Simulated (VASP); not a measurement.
Method: PBE GGA with D3 dispersion (Becke-Johnson damping), VASP's PBE PAW potentials (set 64) (plane waves; VASP 6.6.1).

VASP input:

File KPOINTS:
```
Automatic mesh
0
Gamma
12 12 1
0 0 0
```

**INCAR**
```
ALGO = Normal
EDIFF = 1E-6
ENCUT = 400
GGA = PE
ISMEAR = 0
IVDW = 12
LASPH = .TRUE.
LCHARG = .FALSE.
LMAXMIX = 6
LORBIT = 11
LREAL = .FALSE.
LVHAR = .TRUE.
LWAVE = .FALSE.
NELM = 100
NELMIN = 4
PREC = Normal
SIGMA = 0.05
SYSTEM = WS2 bilayer
```

### POSCAR
```
WS2 bilayer
1
    3.1558521866     0.0000000000    -0.0000000000
   -1.5779260933     2.7330481409     0.0000000000
   -0.0000000000     0.0000000000    24.8777683214
W S
2 4
Direct
  0.6666670000   0.3333330000   0.3783561307
  0.3333330000   0.6666670000   0.6216438693
  0.3333330000   0.6666670000   0.4416586937
  0.3333330000   0.6666670000   0.3149785272
  0.6666670000   0.3333330000   0.6850214728
  0.6666670000   0.3333330000   0.5583413063
```

POTCAR, in this order: W_sv S (PBE.64 set). Program: vasp_std. Read from the step before: WAVECAR.

The resulting files:

**OSZICAR**
```
       N       E                     dE             d eps       ncg     rms          rms(c)
DAV:   1    -0.472526046173E+02   -0.47253E+02   -0.26450E-04  1306   0.152E-01    0.667E-03
DAV:   2    -0.472526038847E+02    0.73261E-06   -0.37243E-06  1199   0.140E-02    0.372E-03
DAV:   3    -0.472526037293E+02    0.15537E-06   -0.49577E-07   855   0.452E-03    0.320E-03
DAV:   4    -0.472526036870E+02    0.42282E-07   -0.19713E-07   729   0.248E-03
   1 F= -.49480300E+02 E0= -.49480300E+02  d E =-.543792E-30
```

OUTCAR:
```
------------------------ aborting loop because EDIFF is reached ----------------------------------------
 Edisp (eV)   -2.22770
  FORCE on cell =-STRESS in cart. coord.  units (eV):
  Direction    XX          YY          ZZ          XY          YZ          ZX
  --------------------------------------------------------------------------------------
  Total       0.04836     0.04836     0.04634    -0.00000     0.00000     0.00000
  in kB       0.36110     0.36110     0.34604    -0.00000     0.00000     0.00000
  external pressure =        0.36 kB  Pullay stress =        0.00 kB
  volume of cell :      214.57
      direct lattice vectors                 reciprocal lattice vectors
     3.155852187  0.000000000  0.000000000     0.316871622  0.182945918  0.000000000
    -1.577926093  2.733048141  0.000000000     0.000000000  0.365891835  0.000000000
     0.000000000  0.000000000 24.877768321     0.000000000  0.000000000  0.040196532
 POSITION                                       TOTAL-FORCE (eV/Angst)
 -----------------------------------------------------------------------------------
      1.57793      0.91102      9.41266        -0.000000     -0.000000     -0.003844
     -0.00000      1.82203     15.46511        -0.000000      0.000000      0.003844
     -0.00000      1.82203     10.98748         0.000000      0.000000     -0.010894
     -0.00000      1.82203      7.83596         0.000000     -0.000000     -0.007463
      1.57793      0.91102     17.04181        -0.000000      0.000000      0.007463
      1.57793      0.91102     13.89029        -0.000000      0.000000      0.010894
 -----------------------------------------------------------------------------------
    total drift:                                0.000000      0.000000      0.000000
  FREE ENERGIE OF THE ION-ELECTRON SYSTEM (eV)
  ---------------------------------------------------
  free  energy   TOTEN  =       -49.4802997083 eV

  energy  without entropy=      -49.4802997083  energy(sigma->0) =      -49.48029971

 total charge

# of ion       s       p       d       tot
------------------------------------------
    1        2.321   6.331   3.383  12.034
    2        2.321   6.331   3.383  12.034
    3        1.361   2.364   0.000   3.725
    4        1.359   2.365   0.000   3.723
    5        1.359   2.365   0.000   3.723
    6        1.361   2.364   0.000   3.725
--------------------------------------------------
tot         10.081  22.119   6.765  38.965
```
(Selected blocks of OUTCAR.)

The cell is a sheet with vacuum, built from WS2 (2H layered).
